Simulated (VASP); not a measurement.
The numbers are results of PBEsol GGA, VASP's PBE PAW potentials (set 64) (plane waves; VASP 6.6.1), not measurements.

VASP ran on this input.

### POSCAR
```
LiI
1
    0.0000000000     2.9513818569     2.9513818569
    2.9513818569     0.0000000000     2.9513818569
    2.9513818569     2.9513818569     0.0000000000
Li I
1 1
Direct
  0.0000000000   0.0000000000   0.0000000000
  0.4661175663   0.4661175663   0.5338824337
```

**KPOINTS**
```
Automatic mesh
0
gamma
8 8 8
```

**INCAR**
```
LASPH = .TRUE.
GGA = PS   # PBEsol
PREC = Accurate
ALGO = Normal   # blocked Davidson
SIGMA = 0.05   # width (eV)
LREAL = .FALSE.
LWAVE = .FALSE.
LMAXMIX = 4   # l cut-off of mixed one-centre charges
ISMEAR = 0
ENCUT = 600   # plane-wave cut-off (eV)
ISIF = 2   # forces and stress, cell fixed
EDIFF = 1E-7   # SCF stop (eV)
NELM = 100
LCHARG = .FALSE.
SYSTEM = LiI
```

POTCAR, in this order: Li_sv I (PBE.64 set). Program: vasp_std.

Unless said otherwise, spin-orbit coupling is left out, though it shifts the bands of the heavy elements here.

Problem. Estimate the energy per atom (σ→0), largest force, band gap (on the k-mesh).

Solution. 
```
Quantity                          Result
------------------------  --------------
energy per atom (σ→0)     -3.071 eV/atom
band gap (on the k-mesh)         4.31 eV
largest force                 0.159 eV/Å
```

OSZICAR:
```
...
DAV:   8    -0.614279526675E+01   -0.27909E-03   -0.27673E-03  1179   0.399E-01    0.641E-02
DAV:   9    -0.614279730604E+01   -0.20393E-05   -0.79526E-05  1471   0.813E-02    0.330E-02
DAV:  10    -0.614280007607E+01   -0.27700E-05   -0.11081E-05  1264   0.287E-02    0.129E-02
DAV:  11    -0.614280232208E+01   -0.22460E-05   -0.31196E-06  1257   0.149E-02    0.316E-03
DAV:  12    -0.614280287203E+01   -0.54995E-06   -0.11234E-07  1303   0.309E-03    0.293E-03
DAV:  13    -0.614280249183E+01    0.38020E-06   -0.57577E-08   781   0.243E-03    0.393E-04
DAV:  14    -0.614280252437E+01   -0.32542E-07   -0.39709E-09   671   0.670E-04
   1 F= -.61428025E+01 E0= -.61428025E+01  d E =-.369883E-11
```

The compound is LiI in the rock salt structure. This cell was strained or had an atom moved on purpose.
